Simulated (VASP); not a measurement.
TiO2 (anatase) is relaxed at rising pressure, each step from the one before. Symmetry mostly holds the structure type, and other phases were not tried. The k-mesh is the same at every pressure.

Consider the following.

```xyz
6
Lattice="-1.8733 1.8733 4.7325 1.8733 -1.8733 4.7325 1.8733 1.8733 -4.7325" Properties=species:S:1:pos:R:3 pbc="T T T"
Ti     0.0000     1.8733     2.3662
Ti     0.0000     0.0000     0.0000
O      0.0000     1.8733     0.3964
O      0.0000     0.0000     7.4952
O      0.0000     0.0000     1.9698
O      0.0000     1.8733     4.3360
```

All values below come from LDA (Ceperley-Alder, Perdew-Zunger), VASP's LDA PAW potentials (set 64) (plane waves; VASP). Numerical set-up: 620 eV cut-off, 8×8×8 Γ-centred mesh, Gaussian smearing of 0.050 eV, potentials Ti_sv O.

| P (GPa) | V (Å³/atom) | H − H(0) (eV/atom) | space group | k-mesh |
|---|---|---|---|---|
| 0 | 11.07 | 0.000 | I4_1/amd | 8×8×8 |
| 5 | 10.78 | 0.341 | I4_1/amd | 8×8×8 |
| 10 | 10.50 | 0.674 | I4_1/amd | 8×8×8 |
| 20 | 10.04 | 1.316 | I4_1/amd | 8×8×8 |
| 30 | 9.61 | 1.931 | I4_1/amd | 8×8×8 |
| 45 | 9.09 | 2.807 | I4_1/amd | 8×8×8 |

Pressures at which the relaxation failed are left out.

The compound is TiO2 in the anatase structure, one of several forms; rutile is the usual stable one.
